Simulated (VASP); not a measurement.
# Cu in VASP: single point with PBE

Aim: the single point of Cu with PBE.

All numbers are computed with VASP 6.6.1; they aren't measurements. Logs are shortened: lines on timing, memory, paths and dates and some standing lists are left out, and cuts for length are marked.

### Step 1. The cell of the first run

The cell holds a slab with vacuum, 24 atoms: a = 5.105 Å, b = 7.658 Å, c = 18.253 Å, α = 90.00°, β = 90.00°, γ = 60.00°.

### Step 2. Single point, PBE

The input, INCAR:

```
SYSTEM = Cu
  PREC = Accurate
  ENCUT = 520
  EDIFF = 1E-6
  ISMEAR = -1
  SIGMA = 0.1
  LREAL = Auto
  LASPH = .True.
  NELM = 80
  ALGO = Normal
  ISIF = 2
  LWAVE = .False.
  LCHARG = .False.
  GGA = PE
  NBANDS = 150
```

The input, KPOINTS:

```
regular mesh
0
Gamma
  2 2 1
  0 0 0
```

The input, POSCAR:

```
Cu
1.0
    5.1053110000      0.0000000000      0.0000000000
    3.8289830000      6.6319930000      0.0000000000
    0.0000000000      0.0000000000     18.2527030000
Cu
24
Direct
    0.0000000000      0.0000000000      0.0547864062
    0.5000087164      0.0000000000      0.0547864062
   -0.0000094527      0.3333387113      0.0547864062
    0.4999992637      0.3333387113      0.0547864062
    0.0000119909      0.6666623442      0.0547864062
    0.5000011199      0.6666623442      0.0547864062
    0.1673626112      0.1467130620      0.1730702570
    0.6779343100      0.1492914724      0.1731524367
    0.1858485359      0.4754226972      0.1652960660
    0.6650411047      0.4740053254      0.1743960881
    0.1637284507      0.8199345204      0.1714102289
    0.6867534022      0.8154411502      0.1696132348
   -0.1418165056      0.2423404247      0.2850317567
    0.3323199454      0.2645358643      0.2808515539
   -0.1398083236      0.5876664828      0.2882970265
    0.3828229524      0.5757846849      0.2924279215
   -0.1365861819      0.9243224473      0.2836073101
    0.3783970859      0.9230558597      0.2871081615
   -0.0105193686      0.0532268354      0.3971083077
    0.5169092120      0.0211851852      0.4020609989
    0.0654413152      0.3630733627      0.4042908056
    0.5329169627      0.3817706080      0.4063288599
    0.0420809430      0.7080375386      0.3983355232
    0.5286319810      0.7154561231      0.4047290968
```

Potentials or basis: VASP PAW PBE potentials, release 64 (Cu).

Command:

```bash
$ cat potpaw_PBE.64/Cu/POTCAR > POTCAR
$ mpirun -np 1 vasp_std > vasp.out
```

OUTCAR:

```text
SYSTEM = Cu
   PREC = Accurate
   ENCUT = 520
   EDIFF = 1E-6
   ISMEAR = -1
   LREAL = Auto
   LASPH = .True.
   NELM = 80
   ISIF = 2
   GGA = PE

 ion  position               nearest neighbor table
   1  0.000  0.000  0.055-  11 2.45   2 2.55   5 2.55   3 2.55   6 2.55   4 2.55   2 2.55   8 2.61
                             7 2.76
   2  0.500  0.000  0.055-  12 2.44   1 2.55   4 2.55   5 2.55   1 2.55   6 2.55   3 2.55   7 2.63

   3  1.000  0.333  0.055-   7 2.49   6 2.55   4 2.55   5 2.55   1 2.55   4 2.55   2 2.55  10 2.65
                             9 2.68
   4  0.500  0.333  0.055-   9 2.47   8 2.49   5 2.55   6 2.55   3 2.55   2 2.55   1 2.55   3 2.55
                            10 2.75
   5  0.000  0.667  0.055-   9 2.39  12 2.54   4 2.55   6 2.55   3 2.55   1 2.55   2 2.55   6 2.55
                            11 2.75
   6  0.500  0.667  0.055-  10 2.53   4 2.55   3 2.55   5 2.55   1 2.55   2 2.55   5 2.55  11 2.62
                            12 2.77
   7  0.167  0.147  0.173-  13 2.46  14 2.48   8 2.49   3 2.49  11 2.51  10 2.54  18 2.57   9 2.57
                            12 2.60   8 2.62   2 2.63   1 2.76
   8  0.678  0.149  0.173-  10 2.45  13 2.49   7 2.49   4 2.49  14 2.49  11 2.50   9 2.51  17 2.51
                            12 2.54   1 2.61   7 2.62
   9  0.186  0.475  0.165-   5 2.39  10 2.45   4 2.47   8 2.51  14 2.53   7 2.57  12 2.58  11 2.59
[... 10 lines left out ...]
                            13 2.60  17 2.66  20 2.74
  15  0.860  0.588  0.288-  14 2.45  16 2.49  18 2.52  23 2.57  24 2.59  17 2.59  21 2.60  16 2.62
                            10 2.63  12 2.64  13 2.65   9 2.67
  16  0.383  0.576  0.292-  22 2.45  23 2.45  15 2.49  10 2.49  13 2.50  14 2.53  24 2.59  15 2.62
                            18 2.65  17 2.67  11 2.74   9 2.79
  17  0.863  0.924  0.284-  13 2.42  11 2.44  18 2.48   8 2.51  19 2.51  23 2.54  12 2.57  15 2.59
                            18 2.63  20 2.65  14 2.66  16 2.67
  18  0.378  0.923  0.287-  20 2.45  17 2.48  14 2.51  15 2.52  12 2.54  24 2.55  13 2.56   7 2.57
                            17 2.63  19 2.64  16 2.65  11 2.67
  19  0.989  0.053  0.397-  13 2.40  22 2.43  17 2.51  23 2.52  20 2.55  20 2.58  21 2.59  18 2.64
                            24 2.68
  20  0.517  0.021  0.402-  24 2.31  18 2.45  21 2.48  19 2.55  23 2.55  19 2.58  17 2.65  14 2.74

  21  0.065  0.363  0.404-  22 2.46  20 2.48  14 2.54  23 2.59  19 2.59  15 2.60  22 2.65  24 2.72
                            13 2.77
  22  0.533  0.382  0.406-  19 2.43  16 2.45  21 2.46  23 2.51  24 2.54  21 2.65  13 2.65
  23  0.042  0.708  0.398-  16 2.45  22 2.51  24 2.52  19 2.52  17 2.54  20 2.55  15 2.57  21 2.59
                            24 2.60
  24  0.529  0.715  0.405-  20 2.31  23 2.52  22 2.54  18 2.55  15 2.59  16 2.59  23 2.60  19 2.68
                            21 2.72

  LATTYP: Found a simple monoclinic cell.
 ALAT       =     5.1053110000
 B/A-ratio  =     3.5752382176
 C/A-ratio  =     1.3228755628
 COS(beta)  =    -0.1889822868

  Lattice vectors:

 A1 = (   5.1053110000,   0.0000000000,   0.0000000000)
 A2 = (   0.0000000000,   0.0000000000, -18.2527030000)
 A3 = (  -1.2763280000,   6.6319930000,   0.0000000000)

Analysis of symmetry for initial positions (statically):
=====================================================================
 Subroutine PRICEL returns:
 Original cell was already a primitive cell.

 Routine SETGRP: Setting up the symmetry group for a
 simple monoclinic supercell.

 Subroutine GETGRP returns: Found  1 space group operations
 (whereof  1 operations were pure point group operations)
 out of a pool of  4 trial point group operations.

The static configuration has the point symmetry C_1 .

Analysis of symmetry for dynamics (positions and initial velocities):
=====================================================================
 Subroutine PRICEL returns:
 Original cell was already a primitive cell.

 Routine SETGRP: Setting up the symmetry group for a
 simple monoclinic supercell.

 Subroutine GETGRP returns: Found  1 space group operations
 (whereof  1 operations were pure point group operations)
 out of a pool of  4 trial point group operations.

The dynamic configuration has the point symmetry C_1 .

 Subroutine INISYM returns: Found  1 space group operations
 (whereof  1 operations are pure point group operations),
 and found     1 'primitive' translations

----------------------------------------------------------------------------------------

                                     Primitive cell

  volume of cell :     618.0071
[... 63 lines left out ...]

 KPOINTS: regular mesh

Automatic generation of k-mesh.
 Grid dimensions read from file:
 generate k-points for:    2    2    1

 Generating k-lattice:

  Cartesian coordinates                     Fractional coordinates (reciprocal lattice)
     0.097937227 -0.056544085  0.000000000     0.500000000  0.000000000  0.000000000
     0.000000000  0.075392118  0.000000000     0.000000000  0.500000000  0.000000000
     0.000000000  0.000000000  0.054786406     0.000000000  0.000000000  1.000000000

  Length of vectors
     0.113088169  0.075392118  0.054786406

  Shift w.r.t. Gamma in fractional coordinates (k-lattice)
     0.000000000  0.000000000  0.000000000

 Subroutine IBZKPT returns following result:
 ===========================================

 Found      4 irreducible k-points:

 Following reciprocal coordinates:
            Coordinates               Weight
  0.000000  0.000000  0.000000      1.000000
  0.500000  0.000000  0.000000      1.000000
  0.000000  0.500000  0.000000      1.000000
  0.500000  0.500000  0.000000      1.000000
   k-points           NKPTS =      4   k-points in BZ     NKDIM =      4   number of bands    NBANDS=    150
   number of dos      NEDOS =    301   number of ions     NIONS =     24
   total plane-waves  NPLWV = 336000
   dimension x,y,z NGX =    40 NGY =   60 NGZ =  140
   dimension x,y,z NGXF=    80 NGYF=  120 NGZF=  280
   ions per type =              24
   NGX,Y,Z   is equivalent  to a cutoff of  13.03, 13.03, 12.75 a.u.
   NGXF,Y,Z  is equivalent  to a cutoff of  26.05, 26.05, 25.50 a.u.
 SYSTEM =  Cu
   PREC   = accura    normal or accurate (medium, high low for compatibility)
   ISTART =      0    job   : 0-new  1-cont  2-samecut
   ICHARG =      2    charge: 1-file 2-atom 10-const
   ISPIN  =      1    spin polarized calculation?
   LNONCOLLINEAR =      F non collinear calculations
   LSORBIT =      F    spin-orbit coupling
   LASPH  =      T    aspherical Exc in radial PAW
   ENCUT  =  520.0 eV  38.22 Ry    6.18 a.u.   9.49 14.24 33.94*2*pi/ulx,y,z
   NELM   =     80;   NELMIN=  2; NELMDL= -5     # of ELM steps
   EDIFF  = 0.1E-05   stopping-criterion for ELM
   LREAL  =      T    real-space projection
   EDIFFG = 0.1E-04   stopping-criterion for IOM
   NSW    =      0    number of steps for IOM
   IBRION =     -1    ionic relax: 0-MD 1-quasi-New 2-CG
   NFREE  =      0    steps in history (QN), initial steepest desc. (CG)
   ISIF   =      2    stress and relaxation
   ISYM   =      2    0-nonsym 1-usesym 2-fastsym
   POTIM  = 0.5000    time-step for ionic-motion
   TEBEG  =    0.0;   TEEND  =   0.0 temperature during run
   PSTRESS=    0.0 pullay stress
   NELECT =     264.0000    total number of electrons
   NUPDOWN=      -1.0000    fix difference up-down
   EMIN   =  10.00;   EMAX   =-10.00  energy-range for DOS
   EFERMI =   0.00;   METHOD = LEGACY
   ISMEAR =    -1;   SIGMA  =   0.10  broadening in eV -4-tet -1-fermi 0-gaus
   EFERMI_NEDOS =   21; number of points for ismear=-14 and -15
   IALGO  =     38    algorithm
   IMIX   =      4    mixing-type and parameters
     AMIX     =   0.40;   BMIX     =  1.00
     AMIX_MAG =   1.60;   BMIX_MAG =  1.00
  volume/ion in A,a.u.               =      25.75       173.77
  Fermi-wavevector in a.u.,A,eV,Ry     =   1.232949  2.329935 20.683065  1.520162
  Thomas-Fermi vector in A             =   2.367698
   LORBIT       =      0    0 simple, 1 ext, 2 COOP (PROOUT), +10 PAW based schemes
   GGA     = PE    functional components
   LHFCALC =     F    Hartree Fock is set to
   AEXX    =    0.0000 exact exchange contribution
   IVDW    =     0    specifies the selected vdW correction
   LEPSILON=     F    determine dielectric tensor
   LRPA    =     F    only Hartree local field effects (RPA)
 non-spin polarized calculation
  energy-cutoff  :      520.00
  volume of cell :      618.01
 maximum number of plane-waves:     16671
 NGX is ok and might be reduce to    40
   NGX = 19   NGY = 29   NGZ = 67

 number of electron     264.0000008 magnetization

 Free energy of the ion-electron system (eV)
  ---------------------------------------------------
  ext. energy  EPLUGINS =         0.00000000
  ---------------------------------------------------
  free energy    TOTEN  =       -82.49230179 eV

  energy without entropy =      -82.17367683  energy(sigma->0) =      -82.33298931

 E-fermi :   0.9421     XC(G=0):  -6.8604

 val. band max:        0.9078622607   @ k =   0.0000   0.5000   0.0000
 cond. band min:       1.1879824869   @ k =   0.5000   0.5000   0.0000
 fundamental gap:      0.2801202262
 Fermi energy:         0.9420976831

 k-point     1 :       0.0000    0.0000    0.0000
  band No.  band energies     occupation
      1      -7.9279      2.00000
      2      -6.7058      2.00000
      3      -5.1328      2.00000
      4      -4.9212      2.00000
      5      -4.8271      2.00000
      6      -4.2363      2.00000
[... 577 lines left out ...]
    143       3.4752      0.00000
    144       3.5250      0.00000
 [bands above 144 left out]

------------------------ aborting loop because EDIFF is reached ----------------------------------------

  FORCE on cell =-STRESS in cart. coord.  units (eV):
  Direction    XX          YY          ZZ          XY          YZ          ZX
  --------------------------------------------------------------------------------------
  -------------------------------------------------------------------------------------
  Total       -5.2438244     -1.0004855      0.9125517      0.8805207     -1.6716151     -1.1743144
  in kB      -13.5945637     -2.5937489      2.3657813      2.2827413     -4.3336460     -3.0443988
  external PRESSURE =      -4.6075104 kB  Pullay stress =       0.0000000 kB

 VOLUME and BASIS-vectors are now :
 -----------------------------------------------------------------------------
  energy-cutoff  :      520.00
  volume of cell :      618.01
      direct lattice vectors                 reciprocal lattice vectors
     5.105311000  0.000000000  0.000000000     0.195874453 -0.113088170  0.000000000
     3.828983000  6.631993000  0.000000000     0.000000000  0.150784236  0.000000000
     0.000000000  0.000000000 18.252703000     0.000000000  0.000000000  0.054786406

 POSITION                                       TOTAL-FORCE (eV/Angst)
 -----------------------------------------------------------------------------------
      0.00000      0.00000      1.00000         0.043336      0.203473     -0.066921
      2.55270      0.00000      1.00000         0.003247      0.203167     -0.043259
      6.38161      2.21070      1.00000        -0.009292      0.114967      0.055739
      3.82900      2.21070      1.00000         0.136012      0.027842     -0.185898
      2.55270      4.42130      1.00000         0.038087      0.256300     -0.299862
      5.10530      4.42130      1.00000         0.066348      0.111494      0.155162
[... 16 lines left out ...]
      2.92590      4.69570      7.27070        -0.345923      0.016496      0.258597
      5.43830      4.74490      7.38740        -0.241163     -0.740423     -0.042638
 -----------------------------------------------------------------------------------
    total drift:                                0.000958      0.000158     -0.006044

  FREE ENERGIE OF THE ION-ELECTRON SYSTEM (eV)
  ---------------------------------------------------
  free  energy   TOTEN  =       -82.4923017864 eV

  energy  without entropy=      -82.1736768265  energy(sigma->0) =      -82.33298931
```

Wall time 13 min (1 thread of Intel Xeon 6975P-C (Granite Rapids), shared host); peak memory 0.76 GiB.

Results:

- Free energy: -82.4923 eV
- Largest force: 1.130 eV/Å
- Band gap on the k mesh: zero (bands 132 and 133 overlap by 0.10 eV)

Forces in eV/Å, atoms in the order of the input:
```
Cu   0.043  0.203 -0.067
Cu   0.003  0.203 -0.043
Cu  -0.009  0.115  0.056
Cu   0.136  0.028 -0.186
Cu   0.038  0.256 -0.300
Cu   0.066  0.111  0.155
Cu   0.307 -0.294 -0.324
Cu  -0.427 -0.352 -0.302
Cu  -0.527  0.087  0.741
Cu   0.621  0.367 -0.069
Cu   0.577 -0.664  0.168
Cu  -0.571 -0.423  0.324
Cu   0.152  0.662  0.168
Cu   0.478 -0.177  0.422
Cu   0.143  0.142 -0.360
Cu  -0.282  0.519 -0.647
Cu  -0.132 -0.313  0.172
Cu  -0.605 -0.212 -0.343
Cu   0.417 -0.445  0.413
Cu   0.672  0.908  0.012
Cu  -0.587  0.256 -0.175
Cu   0.073 -0.255 -0.031
Cu  -0.346  0.016  0.259
Cu  -0.241 -0.740 -0.043
```

Levels at points of the mesh, in eV from the Fermi level:
```tsv
k point	band 129	band 130	band 131	band 132	band 133	band 134	band 135	band 136
(0.00, 0.00, 0.00)	-0.53	-0.45	-0.28	-0.27	-0.13	-0.06	0.39	0.50
(0.50, 0.00, 0.00)	-1.14	-1.12	-0.75	-0.66	0.73	0.75	1.33	1.40
(0.00, 0.50, 0.00)	-0.17	-0.11	-0.09	-0.03	0.36	0.45	0.71	0.88
(0.50, 0.50, 0.00)	-0.96	-0.91	-0.17	-0.13	0.25	0.35	0.36	0.39
```

Caveat: the k points lie up to 0.63 Å⁻¹ apart; there is no dipole correction, which matters where the two faces differ.

The gap in the log of VASP goes by the Fermi energy; the results here count the filled bands.